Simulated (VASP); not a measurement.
Calculation: PBE GGA, VASP's PBE PAW potentials (set 64) (plane waves; VASP).

The input files of a VASP run:

KPOINTS:
```
Automatic mesh
0
Gamma
10 10 8
0 0 0
```

**INCAR**
```
ALGO=Normal
EDIFF=1E-7
ENCUT=600
GGA=PE
ISIF=2
ISMEAR=1
LASPH=.TRUE.
LCHARG=.FALSE.
LREAL=.FALSE.
LWAVE=.FALSE.
NELM=100
PREC=Accurate
SIGMA=0.1
SYSTEM=MgB2
```

### POSCAR
```
MgB2
3.503130
  0.4399115810  -0.7619490682   0.0000000000
  0.4399115810   0.7619490682   0.0000000000
  0.0000000000   0.0000000000   0.9999998895
Mg B
1 2
Direct
  1.0000000000   1.0000000000   0.0000000000
  0.3333330000   0.6666670000   0.5000000000
  0.6292026844   0.3707973156   0.5000000000
```

POTCAR, in this order: Mg B (PBE.64 set). Program: vasp_std.

**Question.** Estimate the energy per atom (σ→0), pressure, largest force, band gap (on the k-mesh).

**Answer.** 
- energy per atom (σ→0): -5.025 eV/atom
- band gap (on the k-mesh): none (metal, semimetal or under 0.01 eV)
- pressure: 3.64 GPa
- largest force: 3.199 eV/Å

OSZICAR:
```
...
DAV:   6    -0.153540385204E+02    0.14811E+01   -0.25836E+00  2824   0.931E+00    0.262E+00
DAV:   7    -0.150767547056E+02    0.27728E+00   -0.12460E+00  3280   0.638E+00    0.779E-01
DAV:   8    -0.150749163533E+02    0.18384E-02   -0.25891E-02  2856   0.149E+00    0.114E-01
DAV:   9    -0.150741553449E+02    0.76101E-03   -0.26536E-03  3304   0.304E-01    0.415E-02
DAV:  10    -0.150741506215E+02    0.47235E-05   -0.16256E-04  3568   0.886E-02    0.115E-02
DAV:  11    -0.150741485699E+02    0.20516E-05   -0.10852E-05  3088   0.237E-02    0.229E-03
DAV:  12    -0.150741486200E+02   -0.50123E-07   -0.35472E-07  3312   0.504E-03
   1 F= -.15074149E+02 E0= -.15074452E+02  d E =0.910847E-03
```

The compound is MgB2 in the AlB2 type structure. This cell was strained or had an atom moved on purpose.
